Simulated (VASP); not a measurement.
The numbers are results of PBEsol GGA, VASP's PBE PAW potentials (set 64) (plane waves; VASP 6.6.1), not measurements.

A VASP calculation is set up with these files.

### KPOINTS
```
Automatic mesh
0
Gamma
13 13 13
0 0 0
```

### INCAR
```
! general
SYSTEM  = AgF
PREC    = Accurate
ENCUT   = 620
LREAL   = F
LASPH   = T

! electronic loop
EDIFF   = 1E-6
NELM    = 100
ALGO    = Normal
LMAXMIX = 4

! smearing
ISMEAR  = 1
SIGMA   = 0.1

! functional
GGA     = PS

! ions
IBRION  = 2
NSW     = 40
ISIF    = 3
EDIFFG  = -0.02
PSTRESS = 200

! output
LWAVE   = F
LCHARG  = F
```

**POSCAR**
```
AgF
1
    0.0000000000     2.3608177944     2.3608177944
    2.3608177944     0.0000000000     2.3608177944
    2.3608177944     2.3608177944     0.0000000000
Ag F
1 1
Direct
  0.0000000000   0.0000000000   0.0000000000
  0.5000000000   0.5000000000   0.5000000000
```

POTCAR, in this order: Ag F (PBE.64 set). Program: vasp_std.

Energy and stress use the plane-wave basis of the starting cell.

What does the run give for the energy per atom (σ→0), volume per atom, band gap (on the k-mesh)?

```yaml
energy per atom (σ→0): -3.360 eV/atom
band gap (on the k-mesh): none (metal, semimetal or under 0.01 eV)
volume_per_atom: 12.31 Å³/atom
```

**OSZICAR**
```
...
DAV:   2    -0.675201659967E+01    0.59637E+00   -0.16163E+00  2184   0.135E+01    0.171E+00
DAV:   3    -0.672387270473E+01    0.28144E-01   -0.75109E-02  2229   0.465E+00    0.149E+00
DAV:   4    -0.672081207022E+01    0.30606E-02   -0.49696E-03  2284   0.765E-01    0.853E-01
DAV:   5    -0.671966750240E+01    0.11446E-02   -0.12846E-03  2269   0.351E-01    0.538E-02
DAV:   6    -0.671962864016E+01    0.38862E-04   -0.24318E-04  2409   0.265E-01    0.264E-02
DAV:   7    -0.671962371683E+01    0.49233E-05   -0.29411E-05  2229   0.860E-02    0.884E-03
DAV:   8    -0.671962314732E+01    0.56951E-06   -0.41218E-06  2209   0.218E-02
   3 F= -.36453940E+01 E0= -.36453409E+01  d E =-.563270E-01
```

The structure was generated: AgF was put into the rock salt type (Fm-3m), which need not be its known phase. This run relaxes it under an external pressure of 20 GPa. Symmetry was kept, so distortions that lower it aren't found.
